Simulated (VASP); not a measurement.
# Ca4Si7Ge (R3m) in VASP: single point with PBE

Aim: the single point of Ca4Si7Ge with PBE.

All numbers are computed with VASP 6.6.1; they aren't measurements. Logs are shortened: lines on timing, memory, paths and dates and some standing lists are left out, and cuts for length are marked.

## Step 1: The cell of the first run

Symmetry: R3m, No. 160, trigonal system. Conventional cell: a = 7.711 Å, b = 7.711 Å, c = 15.824 Å, α = 90.00°, β = 90.00°, γ = 120.00°. Within 3.2 Å of Si (site symmetry 3m) lie 3 Si at 2.43 Å and 4 Ca at 3.09 to 3.13 Å. Si (site symmetry m) has 2 Si at 2.42 Å and 1 Ge at 2.48 Å and 4 Ca at 3.08 to 3.14 Å within 3.2 Å. Si (site symmetry m) has 3 Si at 2.42 to 2.43 Å and 4 Ca at 3.09 to 3.12 Å within 3.2 Å. Ge (site symmetry 3m) has 3 Si at 2.48 Å and 4 Ca at 3.08 to 3.16 Å within 3.3 Å. Within 4.1 Å of Ca (site symmetry 3m) lie 7 Si at 3.10 to 3.13 Å and 1 Ge at 3.16 Å and 6 Ca at 3.86 Å. Ca (site symmetry m) has 1 Ge at 3.08 Å and 7 Si at 3.08 to 3.14 Å and 6 Ca at 3.83 to 3.88 Å within 4.1 Å.

## Step 2: Single point, PBE

INCAR

```
SYSTEM = Ca4Si7Ge
PREC = Accurate ; ENCUT = 520
EDIFF = 1E-6 ; ISMEAR = -1
SIGMA = 0.05 ; LREAL = .FALSE.
LASPH = .TRUE. ; NELM = 60
ALGO = Normal ; ISIF = 2
LWAVE = .FALSE. ; LCHARG = .FALSE.
GGA = PE ; NBANDS = 53
```

KPOINTS

```
regular mesh
0
G
  6 6 6
  0 0 0
```

POSCAR

```
Ca4Si7Ge
1.0
    0.0000000000     -4.4518328642     -5.2746504527
   -3.8554003538     -2.2259164321      5.2746504527
   -3.8554003538      2.2259164321     -5.2746504527
Si Ge Ca
7 1 4
Direct
    0.3029079769      0.1970920231      0.3029079769
    0.2970387105      0.6961379015      0.8038620985
    0.8038620985      0.6961379015      0.2970387105
    0.8038620985      0.2029612895      0.8038620985
    0.6978899448      0.3029996957      0.1970003043
    0.1970003043      0.3029996957      0.6978899448
    0.1970003043      0.8021100552      0.1970003043
    0.6999650035      0.8000349965      0.6999650035
    0.5004732363     -0.0004732363      0.5004732363
    0.4979864463      0.4989930619      0.0010069381
    0.0010069381      0.4989930619      0.4979864463
    0.0010069381      0.0020135537      0.0010069381
```

Potentials or basis: VASP PAW PBE potentials, release 64 (Si, Ge_d, Ca_sv).

Started as:

```
> cat potpaw_PBE.64/Si/POTCAR potpaw_PBE.64/Ge_d/POTCAR potpaw_PBE.64/Ca_sv/POTCAR > POTCAR
> mpirun -np 1 vasp_std > vasp.out
```

OUTCAR:

```text
SYSTEM = Ca4Si7Ge
   PREC = Accurate
   ENCUT = 520
   EDIFF = 1E-6
   ISMEAR = -1
   LREAL = .FALSE.
   LASPH = .TRUE.
   NELM = 60
   ISIF = 2
   GGA = PE

 ion  position               nearest neighbor table
   1  0.303  0.197  0.303-   5 2.43   6 2.43   7 2.43  10 3.09  11 3.09  12 3.09   9 3.13
   2  0.297  0.696  0.804-   6 2.42   7 2.42   8 2.48  11 3.08  12 3.08   9 3.10  10 3.14
   3  0.804  0.696  0.297-   7 2.42   5 2.42   8 2.48  12 3.08  10 3.08   9 3.10  11 3.14
   4  0.804  0.203  0.804-   6 2.42   5 2.42   8 2.48  11 3.08  10 3.08   9 3.10  12 3.14
   5  0.698  0.303  0.197-   3 2.42   4 2.42   1 2.43  11 3.09  12 3.09   9 3.10  10 3.12
   6  0.197  0.303  0.698-   4 2.42   2 2.42   1 2.43  12 3.09  10 3.09   9 3.10  11 3.12
   7  0.197  0.802  0.197-   3 2.42   2 2.42   1 2.43  11 3.09  10 3.09   9 3.10  12 3.12
   8  0.700  0.800  0.700-   2 2.48   3 2.48   4 2.48
   9  0.500  1.000  0.500-   2 3.10   3 3.10   4 3.10   5 3.10   6 3.10   7 3.10   1 3.13
  10  0.498  0.499  0.001-   3 3.08   4 3.08   1 3.09   7 3.09   6 3.09   5 3.12   2 3.14
  11  0.001  0.499  0.498-   4 3.08   2 3.08   1 3.09   7 3.09   5 3.09   6 3.12   3 3.14
  12  0.001  0.002  0.001-   3 3.08   2 3.08   1 3.09   6 3.09   5 3.09   7 3.12   4 3.14

  LATTYP: Found a trigonal (rhomboedric) cell.
 ALAT       =     6.9022281365
 COS(alpha) =     0.3759917350

  Lattice vectors:

 A1 = (   3.8554003538,   2.2259164321,  -5.2746504527)
 A2 = (   0.0000000000,  -4.4518328642,  -5.2746504527)
 A3 = (  -3.8554003538,   2.2259164321,  -5.2746504527)

Analysis of symmetry for initial positions (statically):
=====================================================================
 Subroutine PRICEL returns:
 Original cell was already a primitive cell.

 Routine SETGRP: Setting up the symmetry group for a
 trigonal (rhombohedral) supercell.

 Subroutine GETGRP returns: Found  6 space group operations
 (whereof  2 operations were pure point group operations)
 out of a pool of 12 trial point group operations.

The static configuration has the point symmetry C_1h.
 The point group associated with its full space group is C_3v.

Analysis of symmetry for dynamics (positions and initial velocities):
=====================================================================
 Subroutine PRICEL returns:
 Original cell was already a primitive cell.

 Routine SETGRP: Setting up the symmetry group for a
 trigonal (rhombohedral) supercell.

 Subroutine GETGRP returns: Found  6 space group operations
 (whereof  2 operations were pure point group operations)
 out of a pool of 12 trial point group operations.

The dynamic configuration has the point symmetry C_1h.
 The point group associated with its full space group is C_3v.

 Subroutine INISYM returns: Found  6 space group operations
 (whereof  2 operations are pure point group operations),
 and found     1 'primitive' translations

----------------------------------------------------------------------------------------

                                     Primitive cell

  volume of cell :     271.5959

  direct lattice vectors                    reciprocal lattice vectors
     0.000000000 -4.451832864 -5.274650453     0.000000000 -0.149751055 -0.063195341
    -3.855400354 -2.225916432  5.274650453    -0.129688218 -0.074875527  0.063195341
    -3.855400354  2.225916432 -5.274650453    -0.129688218  0.074875527 -0.063195341

  length of vectors
     6.902228137  6.902228137  6.902228137     0.162539317  0.162539317  0.162539317

  position of ions in fractional coordinates (direct lattice)
     0.302907977  0.197092023  0.302907977
     0.297038710  0.696137902  0.803862098
     0.803862098  0.696137902  0.297038710
     0.803862098  0.202961290  0.803862098
     0.697889945  0.302999696  0.197000304
     0.197000304  0.302999696  0.697889945
     0.197000304  0.802110055  0.197000304
     0.699965003  0.800034997  0.699965003
     0.500473236  0.999526764  0.500473236
     0.497986446  0.498993062  0.001006938
     0.001006938  0.498993062  0.497986446
     0.001006938  0.002013554  0.001006938

  ion indices of the primitive-cell ions
   primitive index   ion index
                 1           1
                 2           2
                 3           3
                 4           4
                 5           5
                 6           6
                 7           7
                 8           8
                 9           9
                10          10
                11          11
                12          12

----------------------------------------------------------------------------------------

 KPOINTS: regular mesh

Automatic generation of k-mesh.
 Grid dimensions read from file:
 generate k-points for:    6    6    6

 Generating k-lattice:

  Cartesian coordinates                     Fractional coordinates (reciprocal lattice)
     0.000000000 -0.024958509 -0.010532557     0.166666667  0.000000000  0.000000000
    -0.021614703 -0.012479255  0.010532557     0.000000000  0.166666667  0.000000000
    -0.021614703  0.012479255 -0.010532557     0.000000000  0.000000000  0.166666667

  Length of vectors
     0.027089886  0.027089886  0.027089886

  Shift w.r.t. Gamma in fractional coordinates (k-lattice)
     0.000000000  0.000000000  0.000000000

 Subroutine IBZKPT returns following result:
 ===========================================

 Found     32 irreducible k-points:

 Following reciprocal coordinates:
            Coordinates               Weight
  0.000000  0.000000  0.000000      1.000000
  0.166667  0.000000  0.000000      6.000000
  0.333333  0.000000  0.000000      6.000000
  0.500000  0.000000  0.000000      3.000000
  0.166667  0.166667 -0.000000      6.000000
  0.333333  0.166667 -0.000000     12.000000
[... 16 lines left out ...]
  0.500000  0.500000  0.166667      6.000000
  0.166667 -0.333333  0.166667      6.000000
 [... further k-points ...]
   k-points           NKPTS =     32   k-points in BZ     NKDIM =     32   number of bands    NBANDS=     53
   number of dos      NEDOS =    301   number of ions     NIONS =     12
   total plane-waves  NPLWV = 157464
   dimension x,y,z NGX =    54 NGY =   54 NGZ =   54
   dimension x,y,z NGXF=   108 NGYF=  108 NGZF=  108
   ions per type =               7   1   4
   NGX,Y,Z   is equivalent  to a cutoff of  13.01, 13.01, 13.01 a.u.
   NGXF,Y,Z  is equivalent  to a cutoff of  26.01, 26.01, 26.01 a.u.
 SYSTEM =  Ca4Si7Ge
   PREC   = accura    normal or accurate (medium, high low for compatibility)
   ISTART =      0    job   : 0-new  1-cont  2-samecut
   ICHARG =      2    charge: 1-file 2-atom 10-const
   ISPIN  =      1    spin polarized calculation?
   LNONCOLLINEAR =      F non collinear calculations
   LSORBIT =      F    spin-orbit coupling
   LASPH  =      T    aspherical Exc in radial PAW
   ENCUT  =  520.0 eV  38.22 Ry    6.18 a.u.  12.83 12.83 12.83*2*pi/ulx,y,z
   NELM   =     60;   NELMIN=  2; NELMDL= -5     # of ELM steps
   EDIFF  = 0.1E-05   stopping-criterion for ELM
   LREAL  =      F    real-space projection
   EDIFFG = 0.1E-04   stopping-criterion for IOM
   NSW    =      0    number of steps for IOM
   IBRION =     -1    ionic relax: 0-MD 1-quasi-New 2-CG
   NFREE  =      0    steps in history (QN), initial steepest desc. (CG)
   ISIF   =      2    stress and relaxation
   ISYM   =      2    0-nonsym 1-usesym 2-fastsym
   POTIM  = 0.5000    time-step for ionic-motion
   TEBEG  =    0.0;   TEEND  =   0.0 temperature during run
   PSTRESS=    0.0 pullay stress
   NELECT =      82.0000    total number of electrons
   NUPDOWN=      -1.0000    fix difference up-down
   EMIN   =  10.00;   EMAX   =-10.00  energy-range for DOS
   EFERMI =   0.00;   METHOD = LEGACY
   ISMEAR =    -1;   SIGMA  =   0.05  broadening in eV -4-tet -1-fermi 0-gaus
   EFERMI_NEDOS =   21; number of points for ismear=-14 and -15
   IALGO  =     38    algorithm
   IMIX   =      4    mixing-type and parameters
     AMIX     =   0.40;   BMIX     =  1.00
     AMIX_MAG =   1.60;   BMIX_MAG =  1.00
  volume/ion in A,a.u.               =      22.63       152.73
  Fermi-wavevector in a.u.,A,eV,Ry     =   1.098260  2.075410 16.410997  1.206174
  Thomas-Fermi vector in A             =   2.234634
   LORBIT       =      0    0 simple, 1 ext, 2 COOP (PROOUT), +10 PAW based schemes
   GGA     = PE    functional components
   LHFCALC =     F    Hartree Fock is set to
   AEXX    =    0.0000 exact exchange contribution
   IVDW    =     0    specifies the selected vdW correction
   LEPSILON=     F    determine dielectric tensor
   LRPA    =     F    only Hartree local field effects (RPA)
 non-spin polarized calculation
  energy-cutoff  :      520.00
  volume of cell :      271.60
 maximum number of plane-waves:      7347
 NGX is ok and might be reduce to    54
   NGX = 25   NGY = 25   NGZ = 25

 number of electron      81.9999990 magnetization

 Free energy of the ion-electron system (eV)
  ---------------------------------------------------
  ext. energy  EPLUGINS =         0.00000000
  ---------------------------------------------------
  free energy    TOTEN  =       -54.90542324 eV

  energy without entropy =      -54.88444471  energy(sigma->0) =      -54.89493398

 E-fermi :   5.2023     XC(G=0):  -9.4105

 val. band max:        5.1658337498   @ k =   0.5000   0.5000   0.3333
 cond. band min:       5.2035243323   @ k =   0.5000   0.5000   0.3333
 fundamental gap:      0.0376905825
 Fermi energy:         5.2022526833

 k-point     1 :       0.0000    0.0000    0.0000
  band No.  band energies     occupation
      1     -35.9018      2.00000
      2     -35.8722      2.00000
      3     -35.8640      2.00000
      4     -35.8640      2.00000
      5     -19.1454      2.00000
      6     -19.1454      2.00000
[... 45 lines left out ...]
     52       8.1490      0.00000
     53       8.2080      0.00000

 k-point     2 :       0.1667    0.0000    0.0000
  band No.  band energies     occupation
      1     -35.9016      2.00000
      2     -35.8718      2.00000
      3     -35.8645      2.00000
      4     -35.8640      2.00000
      5     -19.1454      2.00000
      6     -19.1454      2.00000
[... 45 lines left out ...]
     52       8.3783      0.00000
     53       8.3936      0.00000

 k-point     3 :       0.3333    0.0000    0.0000
  band No.  band energies     occupation
      1     -35.9013      2.00000
      2     -35.8709      2.00000
      3     -35.8658      2.00000
      4     -35.8640      2.00000
      5     -19.1453      2.00000
      6     -19.1453      2.00000
[... 45 lines left out ...]
     52       8.4873      0.00000
     53       8.4967      0.00000
[... 1065 lines left out ...]
 k-point    23 :       0.5000    0.5000    0.1667
  band No.  band energies     occupation
      1     -35.9013      2.00000
      2     -35.8708      2.00000
      3     -35.8658      2.00000
      4     -35.8640      2.00000
      5     -19.1453      2.00000
      6     -19.1453      2.00000
[... 45 lines left out ...]
     52       8.1032      0.00000
     53       8.1506      0.00000

 k-point    24 :       0.1667   -0.3333    0.1667
  band No.  band energies     occupation
      1     -35.9016      2.00000
      2     -35.8718      2.00000
      3     -35.8645      2.00000
      4     -35.8640      2.00000
      5     -19.1453      2.00000
      6     -19.1453      2.00000
[... 45 lines left out ...]
     52       7.9041      0.00000
     53       7.9676      0.00000

 [... further k-points ...]

------------------------ aborting loop because EDIFF is reached ----------------------------------------

  FORCE on cell =-STRESS in cart. coord.  units (eV):
  Direction    XX          YY          ZZ          XY          YZ          ZX
  --------------------------------------------------------------------------------------
  -------------------------------------------------------------------------------------
  Total        0.5836853      0.5836853      0.5141575      0.0000000      0.0000000      0.0000000
  in kB        3.4432305      3.4432305      3.0330772      0.0000000      0.0000000      0.0000000
  external PRESSURE =       3.3065127 kB  Pullay stress =       0.0000000 kB

 VOLUME and BASIS-vectors are now :
 -----------------------------------------------------------------------------
  energy-cutoff  :      520.00
  volume of cell :      271.60
      direct lattice vectors                 reciprocal lattice vectors
     0.000000000 -4.451832864 -5.274650453     0.000000000 -0.149751055 -0.063195341
    -3.855400354 -2.225916432  5.274650453    -0.129688218 -0.074875527  0.063195341
    -3.855400354  2.225916432 -5.274650453    -0.129688218  0.074875527 -0.063195341

 POSITION                                       TOTAL-FORCE (eV/Angst)
 -----------------------------------------------------------------------------------
     -1.92770     -1.11296     -2.15588         0.000000     -0.000000     -0.009274
     -5.78310     -1.08258     -2.13498         0.000000     -0.000212     -0.009792
     -3.82909     -4.46702     -2.13498        -0.000183      0.000106     -0.009792
     -3.88171     -2.24110     -7.40963         0.000183      0.000106     -0.009792
     -1.92770     -3.34284     -3.12202         0.000000     -0.003674      0.010113
     -3.85883      0.00198     -3.12202        -0.003182      0.001837      0.010113
     -3.85197     -2.22394      2.15263         0.003182      0.001837      0.010113
     -5.78310     -3.33887     -3.16424         0.000000     -0.000000      0.003720
     -5.78310     -3.33887     -0.00749         0.000000      0.000000      0.003481
     -1.92770     -3.32543     -0.00000         0.000000      0.002631      0.000370
     -3.84376     -0.00672     -0.00000         0.002279     -0.001316      0.000370
     -0.01165     -0.00672     -0.00000        -0.002279     -0.001316      0.000370
 -----------------------------------------------------------------------------------
    total drift:                               -0.000000     -0.000000     -0.001080

  FREE ENERGIE OF THE ION-ELECTRON SYSTEM (eV)
  ---------------------------------------------------
  free  energy   TOTEN  =       -54.9054232406 eV

  energy  without entropy=      -54.8844447100  energy(sigma->0) =      -54.89493398
```

Run time: 10 min. Hardware: 1 thread of Intel Xeon Platinum 8259CL at 2.50GHz (Skylake/Cascade Lake), shared host; peak memory 0.65 GiB.

Results:

| Item | Value |
| --- | --- |
| Free energy | -54.9054 eV |
| Pressure | 0.3 GPa |
| Largest force | 0.011 eV/Å |
| Band gap on the k mesh | zero (bands 41 and 42 overlap by 0.19 eV) |

Forces on the atoms (eV/Å):
```
Si   0.000  0.000 -0.009
Si   0.000  0.000 -0.010
Si   0.000  0.000 -0.010
Si   0.000  0.000 -0.010
Si   0.000 -0.004  0.010
Si  -0.003  0.002  0.010
Si   0.003  0.002  0.010
Ge   0.000  0.000  0.004
Ca   0.000  0.000  0.003
Ca   0.000  0.003  0.000
Ca   0.002 -0.001  0.000
Ca  -0.002 -0.001  0.000
```

The gap in the log of VASP goes by the Fermi energy; the results here count the filled bands.